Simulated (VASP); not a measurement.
# Mg3MoS2 (an interface model) in VASP: notebook

Runs on Mg3MoS2 (an interface model). Level: LDA. Tasks: single point, relaxation of the atoms.

Everything below comes from runs of VASP 6.6.1. Logs are shortened: lines on timing, memory, paths and dates and some standing lists are left out, and cuts for length are marked.

## Step 1: The crystal as given

The cell holds a interface, 6 atoms: a = 3.120 Å, b = 3.120 Å, c = 24.903 Å, α = 90.00°, β = 90.00°, γ = 120.00°.

The cell was built by a generator and needn't be a form met in nature.

## Step 2: Single point, LDA

File INCAR:

```
PREC = Accurate
ENCUT = 520
EDIFF = 1E-6
ISMEAR = 1
SIGMA = 0.1
LREAL = F
LASPH = T
NELM = 100
ALGO = Normal
ISIF = 2
LWAVE = F
LCHARG = F
LDIPOL = T
IDIPOL = 3
DIPOL = 0.5 0.5 0.513
GGA = CA
NBANDS = 25
```

File KPOINTS:

```
regular mesh
0
Gamma
  12 12 1
```

File POSCAR:

```
Mg3MoS2
1.0
    3.1199601720      0.0000000000      0.0000000000
   -1.5599800860      2.7019647678      0.0000000000
    0.0000000000      0.0000000000     24.9032811654
Mg S Mo
3 2 1
Direct
    0.6666666667      0.3333333333      0.2810874581
    0.3333333333      0.6666666667      0.3809727685
    0.6666666667      0.3333333333      0.4796677288
    0.6666666667      0.3333333333      0.5824445931
    0.6666666667      0.3333333333      0.7081300059
    0.0000000000      1.0000000000      0.6457148315
```

Potentials or basis: VASP PAW LDA potentials, release 64 (Mg, S, Mo_sv).

Run with:

```sh
> cat potpaw_LDA.64/Mg/POTCAR potpaw_LDA.64/S/POTCAR potpaw_LDA.64/Mo_sv/POTCAR > POTCAR
> mpirun -np 1 vasp_std > vasp.out
```

OUTCAR:

```text
PREC = Accurate
   ENCUT = 520
   EDIFF = 1E-6
   ISMEAR = 1
   LREAL = F
   LASPH = T
   NELM = 100
   ISIF = 2
   GGA = CA

 ion  position               nearest neighbor table
   1  0.667  0.333  0.281-   2 3.07   2 3.07   2 3.07
   2  0.333  0.667  0.381-   3 3.05   3 3.05   3 3.05   1 3.07   1 3.07   1 3.07
   3  0.667  0.333  0.480-   4 2.56   2 3.05   2 3.05   2 3.05
   4  0.667  0.333  0.582-   6 2.39   6 2.39   6 2.39   3 2.56
   5  0.667  0.333  0.708-   6 2.38   6 2.38   6 2.38
   6  0.000  0.000  0.646-   5 2.38   5 2.38   5 2.38   4 2.39   4 2.39   4 2.39

  LATTYP: Found a hexagonal cell.
 ALAT       =     3.1199601720
 C/A-ratio  =     7.9819227787

  Lattice vectors:

 A1 = (   3.1199601720,   0.0000000000,   0.0000000000)
 A2 = (  -1.5599800860,   2.7019647678,   0.0000000000)
 A3 = (   0.0000000000,   0.0000000000,  24.9032811654)

Analysis of symmetry for initial positions (statically):
=====================================================================
 Subroutine PRICEL returns:
 Original cell was already a primitive cell.

 Routine SETGRP: Setting up the symmetry group for a
 hexagonal supercell.

 Subroutine GETGRP returns: Found  6 space group operations
 (whereof  6 operations were pure point group operations)
 out of a pool of 24 trial point group operations.

The static configuration has the point symmetry C_3v.

Analysis of symmetry for dynamics (positions and initial velocities):
=====================================================================
 Subroutine PRICEL returns:
 Original cell was already a primitive cell.

 Routine SETGRP: Setting up the symmetry group for a
 hexagonal supercell.

 Subroutine GETGRP returns: Found  6 space group operations
 (whereof  6 operations were pure point group operations)
 out of a pool of 24 trial point group operations.

The dynamic configuration has the point symmetry C_3v.

 Subroutine INISYM returns: Found  6 space group operations
 (whereof  6 operations are pure point group operations),
 and found     1 'primitive' translations

----------------------------------------------------------------------------------------

                                     Primitive cell

  volume of cell :     209.9352

  direct lattice vectors                    reciprocal lattice vectors
     3.119960172  0.000000000  0.000000000     0.320516912  0.185050525  0.000000000
    -1.559980086  2.701964768  0.000000000     0.000000000  0.370101051  0.000000000
     0.000000000  0.000000000 24.903281165     0.000000000  0.000000000  0.040155351

  length of vectors
     3.119960172  3.119960172 24.903281165     0.370101051  0.370101051  0.040155351

  position of ions in fractional coordinates (direct lattice)
     0.666666667  0.333333333  0.281087458
     0.333333333  0.666666667  0.380972769
     0.666666667  0.333333333  0.479667729
     0.666666667  0.333333333  0.582444593
     0.666666667  0.333333333  0.708130006
     0.000000000  0.000000000  0.645714832

  ion indices of the primitive-cell ions
   primitive index   ion index
                 1           1
                 2           2
                 3           3
                 4           4
                 5           5
                 6           6

----------------------------------------------------------------------------------------

 KPOINTS: regular mesh

Automatic generation of k-mesh.
 Grid dimensions read from file:
 generate k-points for:   12   12    1

 Generating k-lattice:

  Cartesian coordinates                     Fractional coordinates (reciprocal lattice)
     0.026709743  0.015420877  0.000000000     0.083333333  0.000000000  0.000000000
     0.000000000  0.030841754  0.000000000     0.000000000  0.083333333  0.000000000
     0.000000000  0.000000000  0.040155351     0.000000000  0.000000000  1.000000000

  Length of vectors
     0.030841754  0.030841754  0.040155351

  Shift w.r.t. Gamma in fractional coordinates (k-lattice)
     0.000000000  0.000000000  0.000000000

 Subroutine IBZKPT returns following result:
[... 47 lines left out ...]
  ext. energy  EPLUGINS =         0.00000000
  ---------------------------------------------------
  free energy    TOTEN  =       -29.45886105 eV

  energy without entropy =      -29.45422908  energy(sigma->0) =      -29.45731706

 E-fermi :   1.2293     XC(G=0):  -6.0010

 val. band max:        1.2097281019   @ k =   0.1667   0.0833   0.0000
 cond. band min:       1.2304250664   @ k =   0.3333   0.1667   0.0000
 fundamental gap:      0.0206969646
 Fermi energy:         1.2293412806

 k-point     1 :       0.0000    0.0000    0.0000
  band No.  band energies     occupation
      1     -60.7809      2.00000
      2     -35.1842      2.00000
      3     -34.8822      2.00000
      4     -34.8822      2.00000
      5     -14.8543      2.00000
      6     -13.4789      2.00000
[... 17 lines left out ...]
     24       5.4041      0.00000
     25       6.0830      0.00000

 k-point     2 :       0.0833   -0.0000    0.0000
  band No.  band energies     occupation
      1     -60.7775      2.00000
      2     -35.1778      2.00000
      3     -34.9146      2.00000
      4     -34.8895      2.00000
      5     -14.7442      2.00000
      6     -13.4275      2.00000
[... 17 lines left out ...]
     24       5.5955      0.00000
     25       6.5526      0.00000

 k-point     3 :       0.1667   -0.0000    0.0000
  band No.  band energies     occupation
      1     -60.7682      2.00000
      2     -35.1602      2.00000
      3     -35.0024      2.00000
      4     -34.9094      2.00000
      5     -14.4309      2.00000
      6     -13.2806      2.00000
[... 412 lines left out ...]
 k-point    18 :       0.3333    0.2500    0.0000
  band No.  band energies     occupation
      1     -60.7254      2.00000
      2     -35.2701      2.00000
      3     -35.1268      2.00000
      4     -35.0787      2.00000
      5     -12.7074      2.00000
      6     -12.2827      2.00000
[... 17 lines left out ...]
     24       4.5027      0.00000
     25       5.0327      0.00000

 k-point    19 :       0.3333    0.3333    0.0000
  band No.  band energies     occupation
      1     -60.7237      2.00000
      2     -35.2347      2.00000
      3     -35.1819      2.00000
      4     -35.0754      2.00000
      5     -12.6364      2.00000
      6     -12.2127      2.00000
[... 17 lines left out ...]
     24       4.5822      0.00000
     25       5.1502      0.00000

------------------------ aborting loop because EDIFF is reached ----------------------------------------

 vacuum level on the upper side and lower side of the slab       (xc-potential included)         0.255        -0.709

  FORCE on cell =-STRESS in cart. coord.  units (eV):
  Direction    XX          YY          ZZ          XY          YZ          ZX
  --------------------------------------------------------------------------------------
  -------------------------------------------------------------------------------------
  Total        0.3202420      0.3202420     -0.0491868      0.0000000      0.0000000     -0.0000000
  in kB        2.4440133      2.4440133     -0.3753820      0.0000000      0.0000000     -0.0000000
  external PRESSURE =       1.5042149 kB  Pullay stress =       0.0000000 kB

 VOLUME and BASIS-vectors are now :
 -----------------------------------------------------------------------------
  energy-cutoff  :      520.00
  volume of cell :      209.94
      direct lattice vectors                 reciprocal lattice vectors
     3.119960172  0.000000000  0.000000000     0.320516912  0.185050525  0.000000000
    -1.559980086  2.701964768  0.000000000     0.000000000  0.370101051  0.000000000
     0.000000000  0.000000000 24.903281165     0.000000000  0.000000000  0.040155351

 POSITION                                       TOTAL-FORCE (eV/Angst)
 -----------------------------------------------------------------------------------
      1.55998      0.90065      7.00000         0.000000     -0.000000      0.001634
     -0.00000      1.80131      9.48747         0.000000     -0.000000      0.008883
      1.55998      0.90065     11.94530         0.000000     -0.000000      0.017056
      1.55998      0.90065     14.50478         0.000000     -0.000000     -0.046736
      1.55998      0.90065     17.63476        -0.000000      0.000000      0.030118
      0.00000      0.00000     16.08042        -0.000000      0.000000     -0.010955
 -----------------------------------------------------------------------------------
    total drift:                               -0.000000      0.000000      0.000478

  FREE ENERGIE OF THE ION-ELECTRON SYSTEM (eV)
  ---------------------------------------------------
  free  energy   TOTEN  =       -29.4588610498 eV

  energy  without entropy=      -29.4542290845  energy(sigma->0) =      -29.45731706

 vacuum level on the upper side and lower side of the slab         5.612         4.616
```

Wall time 97 s (1 thread of Intel Xeon 6975P-C (Granite Rapids), shared host); peak memory 0.32 GiB.

What came out:

```
Free energy            : -29.4589 eV
Largest force          : 0.047 eV/Å
Band gap on the k mesh : none (metal or under the smearing width)
```

Forces in eV/Å, atoms in the order of the input:
```
Mg   0.000  0.000  0.002
Mg   0.000  0.000  0.009
Mg   0.000  0.000  0.017
S    0.000  0.000 -0.047
S    0.000  0.000  0.030
Mo   0.000  0.000 -0.011
```

## Step 3: Relaxation of the atoms, LDA

File INCAR:

```
SYSTEM = Mg3MoS2
PREC     = Accurate       ! precision mode
ENCUT    = 520            ! plane-wave cutoff, eV
EDIFF    = 1E-6           ! SCF threshold, eV
ISMEAR   = 1              ! smearing method
SIGMA    = 0.1            ! smearing width, eV
LREAL    = .False.        ! projectors in reciprocal space
LASPH    = .True.         ! aspherical terms in the spheres
NELM     = 100            ! most SCF steps
ALGO     = Fast           ! electronic algorithm
ISIF     = 2              ! what is computed and relaxed
LWAVE    = .False.        ! write WAVECAR
LCHARG   = .False.        ! write CHGCAR
LDIPOL   = .True.       
IDIPOL   = 3            
DIPOL    = 0.5 0.5 0.513
GGA      = CA             ! functional
IBRION   = 2              ! ionic algorithm
NSW      = 80             ! ionic steps
EDIFFG   = -0.02          ! ionic threshold
```

File KPOINTS:

```
Automatic mesh
0
Gamma
  12 12 1
  0 0 0
```

File POSCAR:

```
Mg3MoS2
1.0
    3.1199601720      0.0000000000      0.0000000000
   -1.5599800860      2.7019647678      0.0000000000
    0.0000000000      0.0000000000     24.9032811654
Mg S Mo
3 2 1
Selective dynamics
Direct
    0.6666666667      0.3333333333      0.2810874581  F F F
    0.3333333333      0.6666666667      0.3798848562  T T T
    0.6666666667      0.3333333333      0.4792227870  T T T
    0.6666666667      0.3333333333      0.5819135520  T T T
    0.6666666667      0.3333333333      0.7078083617  T T T
    0.0000000000      1.0000000000      0.6453960760  T T T
```

Potentials or basis: VASP PAW LDA potentials, release 64 (Mg, S, Mo_sv).

Run with:

```sh
> cat potpaw_LDA.64/Mg/POTCAR potpaw_LDA.64/S/POTCAR potpaw_LDA.64/Mo_sv/POTCAR > POTCAR
> mpirun -np 1 vasp_std > vasp.out
```

It took 3 min on 1 thread of Intel Xeon 6975P-C (Granite Rapids), shared host; peak memory 0.32 GiB.

Results (log left out):

```
Free energy               : -29.4590 eV
Energy gained by relaxing : 0.2 meV/atom
Ionic steps               : 9
Band gap on the k mesh    : none (metal or under the smearing width)
```

Step by step:
| step | energy change (eV) | largest force (eV/Å) | pressure (GPa) |
| --- | --- | --- | --- |
| 1 | 0.0000 | 0.0817 | 0.11 |
| 2 | -0.0003 | 0.0642 | 0.10 |
| 3 | -0.0003 | 0.0668 | 0.11 |
| 4 | -0.0006 | 0.0488 | 0.14 |
| 5 | -0.0010 | 0.0369 | 0.15 |
| 6 | -0.0011 | 0.0203 | 0.11 |
| 7 | -0.0011 | 0.0205 | 0.14 |
| 8 | -0.0011 | 0.0234 | 0.10 |
| 9 | -0.0011 | 0.0187 | 0.11 |

Final structure:
```yaml
crystal:
  lattice:
    - [3.11996, 0.00000, 0.00000]
    - [-1.55998, 2.70196, 0.00000]
    - [0.00000, 0.00000, 24.90328]
  atoms:
    - { symbol: Mg, position: [0.66667, 0.33333, 0.28109] }
    - { symbol: Mg, position: [0.33333, 0.66667, 0.38087] }
    - { symbol: Mg, position: [0.66667, 0.33333, 0.47925] }
    - { symbol: S, position: [0.66667, 0.33333, 0.58179] }
    - { symbol: S, position: [0.66667, 0.33333, 0.70769] }
    - { symbol: Mo, position: [0.00000, 0.00000, 0.64518] }
```

Levels at points of the mesh, in eV from the Fermi level:
```csv
k point,band 13,band 14,band 15,band 16,band 17,band 18,band 19,band 20
"(0.00, 0.00, 0.00)",-3.10,-3.10,-2.57,-1.88,0.26,1.08,1.08,1.51
"(0.50, 0.00, 0.00)",-2.47,-1.87,-1.73,-0.82,0.05,0.84,1.04,1.55
```

## Step 4: Single point, LDA

File INCAR:

```
SYSTEM = Mg3MoS2
PREC = Accurate
ENCUT = 520
EDIFF = 1E-6
ISMEAR = 1
SIGMA = 0.1
LREAL = .FALSE.
LASPH = .TRUE.
NELM = 100
ALGO = Normal
ISIF = 2
LWAVE = .FALSE.
LCHARG = .FALSE.
LDIPOL = .TRUE.
IDIPOL = 3
DIPOL = 0.5 0.5 0.513
GGA = CA
NBANDS = 25
```

File KPOINTS:

```
regular mesh
0
G
  8 8 1
  0 0 0
```

File POSCAR:

```
Mg3MoS2
1.0
    3.1199601720      0.0000000000      0.0000000000
   -1.5599800860      2.7019647678      0.0000000000
    0.0000000000      0.0000000000     24.9032811654
Mg S Mo
3 2 1
Direct
    0.6666666667      0.3333333333      0.2810874581
    0.3333333333      0.6666666667      0.3798848562
    0.6666666667      0.3333333333      0.4792227870
    0.6666666667      0.3333333333      0.5819135520
    0.6666666667      0.3333333333      0.7078083617
    0.0000000000      1.0000000000      0.6453960760
```

Run with:

```sh
> cat potpaw_LDA.64/Mg/POTCAR potpaw_LDA.64/S/POTCAR potpaw_LDA.64/Mo_sv/POTCAR > POTCAR
> mpirun -np 1 vasp_std > vasp.out
```

Run time: 52 s. Hardware: 1 thread of Intel Xeon 6975P-C (Granite Rapids), shared host; peak memory 0.28 GiB.

The run converged. Its results:

* Free energy: -29.4764 eV
* Largest force: 0.074 eV/Å
* Band gap on the k mesh: none (metal or under the smearing width)

Forces on the atoms (eV/Å):
```
Mg   0.000  0.000 -0.017
Mg   0.000  0.000  0.065
Mg   0.000  0.000 -0.021
S    0.000  0.000  0.023
S    0.000  0.000  0.023
Mo   0.000  0.000 -0.074
```

Levels at points of the mesh, in eV from the Fermi level:
```
           k point  band 14  band 15  band 16  band 17  band 18  band 19
(0.00, 0.00, 0.00)    -3.11    -2.59    -1.89     0.23     1.06     1.06
(0.50, 0.00, 0.00)    -1.89    -1.75    -0.84     0.04     0.83     1.03
```

## Step 5: Relaxation of the atoms, LDA

File INCAR:

```
PREC     = Accurate       # precision mode
ENCUT    = 520            # plane-wave cutoff, eV
EDIFF    = 1E-7           # SCF threshold, eV
ISMEAR   = 1              # smearing method
SIGMA    = 0.1            # smearing width, eV
LREAL    = F              # projectors in reciprocal space
LASPH    = T              # aspherical terms in the spheres
NELM     = 100            # most SCF steps
ALGO     = Normal         # electronic algorithm
ISIF     = 2              # what is computed and relaxed
LWAVE    = F              # write WAVECAR
LCHARG   = F              # write CHGCAR
LDIPOL   = T            
IDIPOL   = 3            
DIPOL    = 0.5 0.5 0.520
GGA      = CA             # functional
IBRION   = 2              # ionic algorithm
NSW      = 80             # ionic steps
EDIFFG   = -0.08          # ionic threshold
```

File KPOINTS:

```
Automatic mesh
0
Gamma
  8 8 1
```

File POSCAR:

```
Mg3MoS2
1.0
    3.1199601891      0.0000000000      0.0000000000
   -1.5599800945      2.7019647530      0.0000000000
    0.0000000000      0.0000000000     24.9032811654
Mg S Mo
3 2 1
Selective dynamics
Direct
    0.6666670000      0.3333330000      0.2810874581  F F F
    0.3333330000      0.6666670000      0.3831479282  T T T
    0.6666670000      0.3333330000      0.4852083982  T T T
    0.6666670000      0.3333330000      0.5936278464  T T T
    0.6666670000      0.3333330000      0.7189125419  T T T
    0.0000000000      1.0000000000      0.6562701942  T T T
```

Run with:

```sh
> cat potpaw_LDA.64/Mg/POTCAR potpaw_LDA.64/S/POTCAR potpaw_LDA.64/Mo_sv/POTCAR > POTCAR
> mpirun -np 1 vasp_std > vasp.out
```

Run time: 4.3 min. Hardware: 1 thread of Intel Xeon 6975P-C (Granite Rapids), shared host; peak memory 0.28 GiB.

Results (log left out):

```
Free energy               : -29.4613 eV
Energy gained by relaxing : 2.4 meV/atom
Ionic steps               : 17
Band gap on the k mesh    : none (metal or under the smearing width)
```

Step by step:
| step | energy change (eV) | largest force (eV/Å) | pressure (GPa) |
| --- | --- | --- | --- |
| 1 | 0.0000 | 0.3865 | -0.14 |
| 2 | -0.0026 | 0.3715 | -0.31 |
| 3 | -0.0035 | 0.1604 | -0.25 |
| 4 | -0.0050 | 0.0848 | -0.38 |
| 5 | -0.0053 | 0.1547 | -0.46 |
| 6 | -0.0067 | 0.1368 | -0.44 |
| 7 | -0.0096 | 0.1061 | -0.37 |
| 8 | -0.0085 | 0.1937 | -0.20 |
| 9 | -0.0104 | 0.1176 | -0.31 |
| 10 | -0.0114 | 0.1246 | -0.22 |
| 11 | -0.0115 | 0.1478 | -0.18 |
| 12 | -0.0119 | 0.1386 | -0.17 |
| 13 | -0.0127 | 0.1375 | -0.13 |
| 14 | -0.0121 | 0.2743 | -0.04 |
| 15 | -0.0129 | 0.1418 | -0.09 |
| 16 | -0.0135 | 0.1453 | -0.13 |
| 17 | -0.0145 | 0.1552 | -0.22 |

Final structure:
```yaml
crystal:
  lattice:
    - [3.11996, 0.00000, 0.00000]
    - [-1.55998, 2.70196, 0.00000]
    - [0.00000, 0.00000, 24.90328]
  atoms:
    - { symbol: Mg, position: [0.66667, 0.33333, 0.28109] }
    - { symbol: Mg, position: [0.33333, 0.66667, 0.38533] }
    - { symbol: Mg, position: [0.66667, 0.33333, 0.48561] }
    - { symbol: S, position: [0.66667, 0.33333, 0.59000] }
    - { symbol: S, position: [0.66667, 0.33333, 0.71595] }
    - { symbol: Mo, position: [0.00000, 0.00000, 0.65346] }
```

Levels at points of the mesh, in eV from the Fermi level:
```csv
k point,band 14,band 15,band 16,band 17,band 18,band 19
"(0.00, 0.00, 0.00)",-3.07,-2.66,-1.89,0.09,1.12,1.12
"(0.50, 0.00, 0.00)",-1.77,-1.63,-0.81,0.04,0.86,1.03
```

Caveat: the relaxation stopped at a loose force limit of 0.08 eV/Å, so its end isn't a converged minimum.

## Step 6: Overview

| task | cell | k mesh | atoms held fixed (from 0) | gap on the mesh (eV) | largest force (eV/Å) |
| --- | --- | --- | --- | --- | --- |
| single point | as given | 12 × 12 × 1 | - | none | 0.05 |
| relaxation of the atoms | atoms relaxed | 12 × 12 × 1 | [0] | none | - |
| single point | as given | 8 × 8 × 1 | - | none | 0.07 |
| relaxation of the atoms | atoms relaxed | 8 × 8 × 1 | [0] | none | - |

Alike in all rows: level LDA; potentials or basis VASP PAW LDA potentials, release 64 (Mg, S, Mo_sv); no spin polarisation; cutoff (eV) 520; smearing methfessel-paxton 0.1 eV.

Caveats: the relaxation stopped at a loose force limit of 0.08 eV/Å, so its end isn't a converged minimum (some runs).

Total energies depend on the potentials used, so only differences within one code and one set of settings carry meaning.
